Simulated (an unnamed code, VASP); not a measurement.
# SnO (wurtzite type (invented)) in two plane-wave programs

Wanted: the spread between two codes on one cell, functional and k mesh. The cell is generated by rule, not measured, and may not be a known phase. Of the first pair: The cell is taken from a series of runs on this material, whose earlier steps may have relaxed, scaled, displaced or heated it; both programs get it as it stands.

Calculated with the unnamed code; plane waves, with VASP 6.6.1 beside it; PBE.

### 1. The starting structure

It takes space group P6_3mc (No. 186, hexagonal). The conventional cell has a = 4.153 Å, b = 4.153 Å, c = 5.522 Å, α = 90.00°, β = 90.00°, γ = 120.00°. Nearest to Sn lie 4 O at 2.21 to 2.46 Å. Nearest to O lie 4 Sn at 2.21 to 2.46 Å. Farther neighbours and most contacts between anions are not listed.

Coordinates:

```cif
data_structure
_symmetry_space_group_name_H-M 'P 1'
_symmetry_Int_Tables_number 1
_cell_length_a 4.1531
_cell_length_b 4.1531
_cell_length_c 5.5221
_cell_angle_alpha 90.000
_cell_angle_beta 90.000
_cell_angle_gamma 120.000
_cell_volume 82.49
loop_
_atom_site_label
_atom_site_type_symbol
_atom_site_fract_x
_atom_site_fract_y
_atom_site_fract_z
_atom_site_occupancy
Sn1 Sn 0.33333 0.66667 0.98768 1
Sn2 Sn 0.66667 0.33333 0.48768 1
O3 O 0.33333 0.66667 0.38732 1
O4 O 0.66667 0.33333 0.88732 1
```

### 2. VASP: relaxation of cell and atoms, PBE, pair 1

The relaxed volume is the usual yardstick between codes: in a stiff, nearly cubic crystal its relative difference is about their pressure difference at one cell divided by the bulk modulus.

Lines of VASP's logs that name or quote its potential files are left out.

Input file INCAR:

```
SYSTEM = SnO
PREC = Accurate
ENCUT = 600
EDIFF = 1E-07
NELM = 120
ISMEAR = 0
SIGMA = 0.01
LREAL = .FALSE.
ALGO = Normal
GGA = PE
NBANDS = 26
LORBIT = 11
LWAVE = .FALSE.
LCHARG = .FALSE.
ISIF = 3
IBRION = 2
NSW = 80
EDIFFG = -0.005
LASPH = .TRUE.
GGA_COMPAT = .FALSE.
NELMIN = 4
EFERMI = MIDGAP
KPAR = 2
```

Input file POSCAR:

```
SnO
1.0
    4.1530970000      0.0000000000      0.0000000000
   -2.0765480000      3.5966870000      0.0000000000
    0.0000000000      0.0000000000      5.5220780000
Sn O
2 2
Direct
    0.3333333457      0.6666668520      0.9876792758
    0.6666665525      0.3333334260      0.4876792758
    0.3333333457      0.6666668520      0.3873206789
    0.6666665525      0.3333334260      0.8873206789
```

Input file KPOINTS:

```
Automatic mesh
0
Gamma
9 9 6
0 0 0
```

The projector-augmented-wave data sets are Sn_d and O (PBE family, release 64).

Launch:

```sh
$ mpirun -np 2 vasp_std
```

Numbers of over 12 decimals in the logs are rounded to 6 here.

What it wrote:

```text
[banner, memory and clock lines left out]
running    2 mpi-ranks, on    1 nodes
 distrk:  each k-point on    1 cores,    2 groups
 distr:  one band on    1 cores,    1 groups

 POSCAR found type information on POSCAR SnO
 POSCAR found :  2 types and       4 ions
 LDA part: xc-table for (Slater+PW92), standard interpolation
 POSCAR, INCAR and KPOINTS ok, starting setup
 FFT: planning ... GRIDC
 FFT: planning ... GRID_SOFT
 FFT: planning ... GRID
 WAVECAR not read
 entering main loop
       N       E                     dE             d eps       ncg     rms          rms(c)
DAV:   1     0.441601722558E+03    0.44160E+03   -0.22108E+04  2518   0.242E+03
DAV:   2     0.487030544555E+02   -0.39290E+03   -0.38302E+03  2624   0.570E+02
DAV:   3    -0.215517187259E+02   -0.70255E+02   -0.68559E+02  2992   0.201E+02
DAV:   4    -0.253472546847E+02   -0.37955E+01   -0.37709E+01  2780   0.496E+01
DAV:   5    -0.254429822151E+02   -0.95728E-01   -0.95624E-01  2724   0.852E+00    0.122E+01
DAV:   6    -0.216205797831E+02    0.38224E+01   -0.25159E+01  3780   0.565E+01    0.717E+00
DAV:   7    -0.211814882810E+02    0.43909E+00   -0.44923E+00  2746   0.118E+01    0.232E+00
DAV:   8    -0.211503626269E+02    0.31126E-01   -0.38403E-01  2510   0.408E+00    0.793E-01
DAV:   9    -0.211393272020E+02    0.11035E-01   -0.51287E-02  3454   0.175E+00    0.261E-01
DAV:  10    -0.211413780792E+02   -0.20509E-02   -0.18450E-02  3322   0.101E+00    0.219E-01
DAV:  11    -0.211406492932E+02    0.72879E-03   -0.57038E-03  3812   0.503E-01    0.297E-02
DAV:  12    -0.211407020874E+02   -0.52794E-04   -0.58953E-04  2626   0.179E-01    0.283E-02
DAV:  13    -0.211406934824E+02    0.86050E-05   -0.91867E-05  2850   0.622E-02    0.658E-03
DAV:  14    -0.211406945962E+02   -0.11138E-05   -0.14201E-05  3148   0.207E-02    0.837E-03
DAV:  15    -0.211406937777E+02    0.81843E-06   -0.40276E-06  2946   0.137E-02    0.125E-03
DAV:  16    -0.211406937738E+02    0.39608E-08   -0.26191E-07  1748   0.352E-03
   1 F= -.21140694E+02 E0= -.21140694E+02  d E =-.211407E+02
[...]
2 F= -.21140911E+02 E0= -.21140911E+02  d E =-.217276E-03
[...]
3 F= -.21140939E+02 E0= -.21140939E+02  d E =-.245578E-03
 curvature:  -0.75 expect dE=-0.989E-04 dE for cont linesearch -0.117E-06
 trial: gam= 0.42449 g(F)=  0.147E-05 g(S)=  0.130E-03 ort =-0.715E-05 (trialstep = 0.111E+01)
 search vector abs. value=  0.185E-03
 bond charge predicted
       N       E                     dE             d eps       ncg     rms          rms(c)
DAV:   1    -0.211431182396E+02   -0.21790E-02   -0.64962E-02  3122   0.299E+00    0.304E-01
DAV:   2    -0.211414660796E+02    0.16522E-02   -0.92794E-03  2648   0.804E-01    0.119E-01
DAV:   3    -0.211411057372E+02    0.36034E-03   -0.12688E-03  3302   0.437E-01    0.604E-02
DAV:   4    -0.211410079070E+02    0.97830E-04   -0.35714E-04  3232   0.250E-01    0.140E-02
DAV:   5    -0.211410086293E+02   -0.72235E-06   -0.54183E-05  3176   0.648E-02    0.715E-03
DAV:   6    -0.211410090633E+02   -0.43397E-06   -0.44846E-06  2832   0.190E-02    0.249E-03
DAV:   7    -0.211410095177E+02   -0.45442E-06   -0.55820E-07  2866   0.591E-03    0.125E-03
DAV:   8    -0.211410094001E+02    0.11763E-06   -0.73014E-08  1460   0.332E-03    0.231E-04
DAV:   9    -0.211410093710E+02    0.29041E-07   -0.21233E-08  1254   0.125E-03
   4 F= -.21141009E+02 E0= -.21141009E+02  d E =-.700197E-04
 trial-energy change:   -0.000070  1 .order   -0.000070   -0.000143    0.000002
 step:   1.0937(harm=  1.0940)  dis= 0.00086  next Energy=   -21.141009 (dE=-0.700E-04)
 reached required accuracy - stopping structural energy minimisation
```

OUTCAR, selected parts (step 2):

```text
ion  position               nearest neighbor table
   1  0.333  0.667  0.988-   3 2.21   4 2.46   4 2.46   4 2.46   2 3.66   2 3.66   2 3.66   2 3.66
                             2 3.66   2 3.66
   2  0.667  0.333  0.488-   4 2.21   3 2.46   3 2.46   3 2.46   1 3.66   1 3.66   1 3.66   1 3.66
                             1 3.66   1 3.66
   3  0.333  0.667  0.387-   1 2.21   2 2.46   2 2.46   2 2.46
   4  0.667  0.333  0.887-   2 2.21   1 2.46   1 2.46   1 2.46

  LATTYP: Found a hexagonal cell.
 ALAT       =     4.1530970000
 C/A-ratio  =     1.3296289492

 Subroutine GETGRP returns: Found 12 space group operations
 (whereof  6 operations were pure point group operations)

The static configuration has the point symmetry C_3v.
 The point group associated with its full space group is C_6v.

 Found     48 irreducible k-points:

   k-points           NKPTS =     48   k-points in BZ     NKDIM =     48   number of bands    NBANDS=     26

   dimension x,y,z NGX =    36 NGY =   36 NGZ =   48
   dimension x,y,z NGXF=    72 NGYF=   72 NGZF=   96

   ENCUT  =  600.0 eV  44.10 Ry    6.64 a.u.   8.29  8.29 11.03*2*pi/ulx,y,z

   NELECT =      40.0000    total number of electrons

 k-points in reciprocal lattice and weights: Automatic mesh
   0.00000000  0.00000000  0.00000000       0.002
   0.11111111  0.00000000  0.00000000       0.012
   0.22222222  0.00000000  0.00000000       0.012
   0.33333333  0.00000000  0.00000000       0.012
   0.44444444  0.00000000  0.00000000       0.012
   0.11111111  0.11111111  0.00000000       0.012
   0.22222222  0.11111111  0.00000000       0.025
   0.33333333  0.11111111  0.00000000       0.025
   0.44444444  0.11111111  0.00000000       0.012
[...]
0.33333333  0.22222222  0.50000000       0.025
   0.33333333  0.33333333  0.50000000       0.004

 average (electrostatic) potential at core
       1-101.5678       2-101.5678       3 -70.1288       4 -70.1288

 E-fermi :   5.9551

 k-point     1 :       0.0000    0.0000    0.0000
  band No.  band energies     occupation
    ...
     16       1.4676      2.00000
     17       2.1639      2.00000
     18       2.2451      2.00000
     19       2.2451      2.00000
     20       2.4905      2.00000
     21       8.6160      0.00000
     22       9.0503      0.00000
     23       9.0503      0.00000
     24       9.8817      0.00000
     25       9.8817      0.00000
    ...

 k-point     2 :       0.1111    0.0000    0.0000
  band No.  band energies     occupation
    ...
     16       1.3724      2.00000
     17       2.0751      2.00000
     18       2.2211      2.00000
     19       2.4982      2.00000
     20       3.0618      2.00000
     21       8.5155      0.00000
     22       8.6539      0.00000
     23       9.1827      0.00000
     24       9.5466      0.00000
     25       9.9677      0.00000
    ...

 k-point     3 :       0.2222    0.0000    0.0000
  band No.  band energies     occupation
    ...
     16       1.1548      2.00000
     17       1.8744      2.00000
     18       2.1491      2.00000
     19       3.0348      2.00000
     20       3.8632      2.00000
     21       7.7218      0.00000
     22       8.6318      0.00000
     23       9.0027      0.00000
     24       9.5030      0.00000
     25      10.1600      0.00000
    ...

  Total        0.0060993      0.0060993     -0.0117314      0.0000000      0.0000000      0.0000000
  in kB        0.1186519      0.1186518     -0.2282130      0.0000000      0.0000000      0.0000000
  external PRESSURE =       0.0030302 kB  Pullay stress =       0.0000000 kB

  energy-cutoff  :      600.00
  volume of cell :       82.36
      direct lattice vectors                 reciprocal lattice vectors
     4.146743881 -0.000000001  0.000000000     0.241153066  0.139229774 -0.000000000
    -2.073371442  3.591185040  0.000000000     0.000000000  0.278459614 -0.000000000
     0.000000000  0.000000000  5.530621046    -0.000000000 -0.000000000  0.180811520

 POSITION                                       TOTAL-FORCE (eV/Angst)
 -----------------------------------------------------------------------------------
     -0.00000      2.39412      5.45921        -0.000000     -0.000000     -0.001986
      2.07337      1.19706      2.69390        -0.000000      0.000000     -0.001986
     -0.00000      2.39412      2.14540         0.000000      0.000000      0.001986
      2.07337      1.19706      4.91071        -0.000000     -0.000000      0.001986
 -----------------------------------------------------------------------------------
    total drift:                                0.001570     -0.001442     -0.000932

  FREE ENERGIE OF THE ION-ELECTRON SYSTEM (eV)
  ---------------------------------------------------
  free  energy   TOTEN  =       -21.1410093710 eV

  energy  without entropy=      -21.1410093710  energy(sigma->0) =      -21.14100937

 reached required accuracy - stopping structural energy minimisation

 total charge
# of ion       s       p       d       tot
------------------------------------------
    1        1.389   0.634  10.011  12.034
    2        1.389   0.634  10.011  12.034
    3        1.600   3.296   0.000   4.897
    4        1.600   3.296   0.000   4.897
--------------------------------------------------
tot          5.978   7.861  20.023  33.861

[... 3 further parts left out ...]
```

CONTCAR:

```
SnO
   1.00000000000000
     4.1467438805266408   -0.0000000008823629    0.0000000000000000
    -2.0733714417923337    3.5911850399064025    0.0000000000000000
     0.0000000000000000    0.0000000000000000    5.5306210459848764
  Sn              O
     2     2
Direct
     0.3333333456999981    0.6666668519999988    0.9870872652505035
     0.6666665524999971    0.3333334260000029    0.4870872652505035
     0.3333333456999981    0.6666668519999988    0.3879126894494910
     0.6666665524999971    0.3333334260000029    0.8879126894494910
```

### 3. The unnamed code: relaxation of cell and atoms, PBE, pair 1

The unnamed code runs on its default PAW (the set named soft_2) files.

The same cell, functional and mesh now go to the unnamed code, which takes its cutoff from its data sets.

Input file input.yaml:

```yaml
crystal:
  lattice:
    - [4.153096944, 0.0, 0.0]
    - [-2.076548472, 3.5966874579, 0.0]
    - [0.0, 0.0, 5.5220780863]
  atoms:
    - { symbol: Sn, position: [0.3333333333, 0.6666666667, -0.012320645] }
    - { symbol: Sn, position: [0.6666666667, 0.3333333333, 0.487679355] }
    - { symbol: O, position: [0.3333333333, 0.6666666667, 0.387320645] }
    - { symbol: O, position: [0.6666666667, 0.3333333333, 0.887320645] }
kpoints:
  mp_grid: { grid: [9, 9, 6] }
hamiltonian:
  xc: pbe
scf:
  occupations: { method: fixed }
output:
  forces: true
  stress: true
  eigenvalues: true
relax:
  adjacent_minimum: "off"
  f_tol: 0.001
  max_steps: 60
  cell: { stress_tol: 0.01 }
```

Launch:

```sh
$ dft run input.yaml --threads 2 --pin off --max-ram 5120MiB --backend cpu --events-out ev --progress --plain --runs-dir out
```

What it wrote:

```text
Engine: dft, aarch64-unknown-linux-gnu
Pseudopotentials: kind: paw
Pseudopotential: Sn, paw, valence charge 14, recommended cutoff 420 eV (normal), Sn.paw
Pseudopotential: O, paw, valence charge 6, recommended cutoff 420 eV (normal), O.paw
Functional definition: PBE
  parameter kappa = 0.804
  parameter beta = 0.066725
  exchange = pbe_x(kappa = kappa, mu = beta*pi^2/3)
  correlation = pbe_c(beta = beta)
Crystal: 4 atoms, lattice volume = 82.485 Å³
Basis set: ecut = 420 eV, 1585 PW (Γ), exchange–correlation on 60×60×80 points (8 copies of the dense FFT grid, shifted against one another)
Bands: 24, of which v1, the nominal top of the filled ones, is band 20 counted from 1 (19 counted from 0)
Symmetry: 12 space group operations
Space group: P63mc (ITA 186), of the structure as read, at distance tolerance 4.4e-5 Å
k-points: 48 of 486 (time reversal used)
Non-local potential: Sn, projectors of the file, l = 0: 2, l = 1: 2, l = 2: 2, l = 3: 2
Non-local potential: O, projectors of the file, l = 0: 2, l = 1: 2, l = 2: 1
PAW form: soft (Blöchl's): semilocal exchange-correlation on the pseudo side does not see the compensation charge
PAW one-centre angular grid: Sn, 590 points (default); XC on 64 Gauss nodes
PAW one-centre angular grid: O, 110 points (default); XC on 64 Gauss nodes
Initial density: superposition of atomic densities (neutral atoms: chi_scale 0, normalization atom), corrected by the library's trained network
Initial wavefunctions: pseudopotential atomic-orbital guess
Functional: x = pbe(κ = 0.804, μ = 0.219515), c = pbe(β = 0.066725)
SCF iter   1: F=—  HF=-13181.799506 eV  |F-HF|=—  |Δ(HF+E_count)|=         —  Δρ=6.41e-3  dr2=3.27e-2  ethr=1.77e-3  ⟨swp⟩=5.0  Hψ=4529  notcnv=0  defer=91
preconditioner: auto → Resta (q_TF=auto, 2.418 Å⁻¹)  ε∞=3.3  [insulator: Δε(μ)=1.277 eV  Ē_g=17.044 eV  n_scr=22 (ndim 8)  ℏωp=25.9 eV  f_vac=0.071  ε∞_Penn≈3.3]
SCF iter   2: F=—  HF=-13181.795654 eV  |F-HF|=—  |Δ(HF+E_count)|=   3.85e-3  Δρ=4.50e-3  dr2=1.34e-2  ethr=8.17e-5  ⟨swp⟩=2.1  Hψ=2016  notcnv=0  defer=92
SCF iter   3: F=—  HF=-13181.793388 eV  |F-HF|=—  |Δ(HF+E_count)|=   2.27e-3  Δρ=1.27e-3  dr2=8.67e-4  ethr=3.35e-5  ⟨swp⟩=2.0  Hψ=1518  notcnv=0  defer=92
SCF iter   4: F=—  HF=-13181.793912 eV  |F-HF|=—  |Δ(HF+E_count)|=   5.25e-4  Δρ=2.86e-4  dr2=8.05e-5  ethr=2.17e-6  ⟨swp⟩=2.0  Hψ=1647  notcnv=0  defer=92
SCF iter   5: F=—  HF=-13181.793978 eV  |F-HF|=—  |Δ(HF+E_count)|=   6.60e-5  Δρ=1.23e-4  dr2=1.32e-5  ethr=2.01e-7  ⟨swp⟩=2.0  Hψ=2087  notcnv=0  defer=2
SCF iter   6: F=—  HF=-13181.793995 eV  |F-HF|=—  |Δ(HF+E_count)|=   1.67e-5  Δρ=3.95e-5  dr2=1.51e-6  ethr=3.31e-8  ⟨swp⟩=2.0  Hψ=2112  notcnv=0  defer=87
SCF iter   7: F=-13181.793995 eV  HF=-13181.793995 eV  |F-HF|=3.68e-8  |Δ(HF+E_count)|=   1.69e-7  Δρ=5.77e-6  dr2=4.76e-8  ethr=2.50e-10  ⟨swp⟩=7.0  Hψ=6761  notcnv=0
SCF 1 converged in 7 iterations: F = -13181.793995 eV  dr2 = 4.76e-8
  greatest PAW one-centre occupation: 0.992 electrons in one spin orbital (limit 2), on the Sn atom at site 1 (counted from 0), in its partial waves of l = 2
relax step   1: F+E_penalty+E_count = -13181.79399512 eV  Δ(F+E_penalty+E_count) = +0.000e0 eV  max|allowed force component| = 1.665e-4 eV/Å  Δτ_max = 0.0000 Å  P = +0.018 GPa  Ω = 82.485 Å³  (7 SCF iters, dr2 threshold 1.00e-7 eV, accepted)
[...]
relax step   2: F+E_penalty+E_count = -13181.79394311 eV  Δ(F+E_penalty+E_count) = +5.201e-5 eV  max|allowed force component| = 1.117e-3 eV/Å  Δτ_max = 0.0002 Å  P = -0.008 GPa  Ω = 82.515 Å³  energy of the carried Pulay correction = -5.484e-5 eV  (5 SCF iters, dr2 threshold 1.61e-9 eV, accepted)
[...]
relax step   3: F+E_penalty+E_count = -13181.79396454 eV  Δ(F+E_penalty+E_count) = -2.143e-5 eV  max|allowed force component| = 9.518e-4 eV/Å  Δτ_max = 0.0001 Å  P = -0.002 GPa  Ω = 82.506 Å³  energy of the carried Pulay correction = -3.394e-5 eV  (4 SCF iters, dr2 threshold 8.78e-10 eV, accepted)
[...]
relax step   4: F+E_penalty+E_count = -13181.79398898 eV  Δ(F+E_penalty+E_count) = -2.444e-5 eV  max|allowed force component| = 9.372e-4 eV/Å  Δτ_max = 0.0000 Å  P = -0.001 GPa  Ω = 82.506 Å³  stress off target by 7.78e-3 GPa  SCF on the basis re-selected at this cell (its energy is not comparable with the rows above)  (6 SCF iters)
basis re-selected at this cell: Δ(F+E_penalty+E_count) = -2.444e-5 eV, ΔP = +0.001 GPa vs the last step (what re-selecting the basis moved, of the pressure what is left beyond the Pulay correction that the steps carried, after the strain that the cell walked since its last selection, with what the two solves' SCF thresholds leave and, on support functions, any second-order correction that the steps lacked; it is no m [...]
SCF converged after 6 iterations
Free energy (F): -13181.793989 eV
Harris-Foulkes:  -13181.793989 eV  (|F-HF|=1.82e-12)
Internal energy: -13181.793989 eV  (E = F + TS)
E sigma→0 (E₀):  -13181.793989 eV
Fermi energy:    7.688565 eV
--- Per-component energies (eV) ---
  E_band       = -252.405527
  E_kinetic    = 716.127404
  E_local      = -2768.876272  (includes V_loc(G=0)·N_el)
  E_nonlocal   = 30.031800
  E_hartree    = 1459.531675
  E_xc         = -913.604021
  E_vxc        = -380.463011  (∫ρ·V_xc dr)
  E_paw        = -8579.903062  (= ΣΔE_a)
  E_vpaw       = -768.293410  (= ΣTr[D̂ρ^β])
  E_aug_tail   = 0.004621  (compensation charges beyond the density's cutoff)
  E_ewald      = -3125.106134
  E_smearing   = -0.000000  (= −TS)
  E_closure    = 0.000000  (closes the sum)
  Σ components = -13181.793989   (vs F -13181.793989, Δ=0.00e0)
--- Forces (eV/Å), atoms counted from 1 ---
  atom   1  Sn     0.00000000     0.00000000     0.00093709
  atom   2  Sn     0.00000000    -0.00000000     0.00093709
  atom   3  O      0.00000000     0.00000000    -0.00093729
  atom   4  O     -0.00000000    -0.00000000    -0.00093729
  max |Σ_I F_I| component: 3.99e-7 eV/Å
--- Stress (GPa, compression-positive) ---
        0.002144      -0.000000       0.000000
        0.000000       0.002144       0.000000
        0.000000       0.000000      -0.007784
  P = ⅓ Tr σ = -0.0012 GPa (-0.012 kbar)
--- Band table (eV; the first three rows and the last of 48) ---
  k-point 0: bands = [... 16 lower, 4.5340, 4.6374, 4.6374, 4.8818, 11.0275, 11.4193, 11.4193, 12.2551]
  k-point 1: bands = [... 16 lower, 4.5872, 4.5872, 4.7997, 5.0948, 10.8880, 11.4171, 11.4171, 12.1384]
  k-point 2: bands = [... 16 lower, 4.4475, 4.4475, 5.3422, 5.5340, 10.7188, 11.4577, 11.4577, 11.8717]
  k-point 47: bands = [... 16 lower, 4.3407, 4.3407, 7.6886, 7.6886, 9.2019, 9.2019, 10.3338, 10.3338]
--- Relaxed structure (3 steps of the walk, 3 accepted, 1 SCFs on fresh bases) ---
  F+E_penalty+E_count = -13181.79398898 eV   max|allowed force component| = 9.372e-4 eV/Å   (the final SCF, on the basis selected at the relaxed cell)
  cell:  # Å, volume = 82.5062 Å³
    - [4.154153, 0.0, 0]
    - [-2.077077, 3.597602, 0]
    - [0, 0, 5.520661]
  atoms:
    - { symbol: Sn, position: [0.333333, 0.666667, -0.012368] }
    - { symbol: Sn, position: [0.666667, 0.333333, 0.487632] }
    - { symbol: O, position: [0.333333, 0.666667, 0.387368] }
    - { symbol: O, position: [0.666667, 0.333333, 0.887368] }
```

Run time: 34 s. Hardware: 2 threads of Arm Neoverse N1, shared host.

### 4. Differences

Known differences besides the potentials themselves: fixed occupations in the unnamed code, narrow Gaussian smearing in VASP; the cutoff is 420 eV in the unnamed code and 600 eV in VASP; the unnamed code adds a Pulay correction to the stress that steers its cell, VASP none. Total energies have different zeros and are not compared.

Both answers:

```tsv
quantity	unnamed code	VASP	difference
volume (Å³)	82.51	82.36	+0.18 %
edge a after relaxation, in the typed setting (Å)	4.154	4.147	+0.18 %
edge c after relaxation, in the typed setting (Å)	5.521	5.531	-0.18 %
```

[end of part 1 of 2]

[Lines on the potential files, build, host, timing and source positions are cut from VASP's logs without a mark.]

[Logs are printed without paths, hosts, clocks, repeated set-up lines and the standing remarks that a program may print on its own settings, such as how far it seeks lower states.]

[Hosts, paths, dates, database ids (printed as entryN), source tags and the programs' standing remarks are cut or masked in the printed files.]

[VASP runs that did not converge can be left out without a line of their own.]
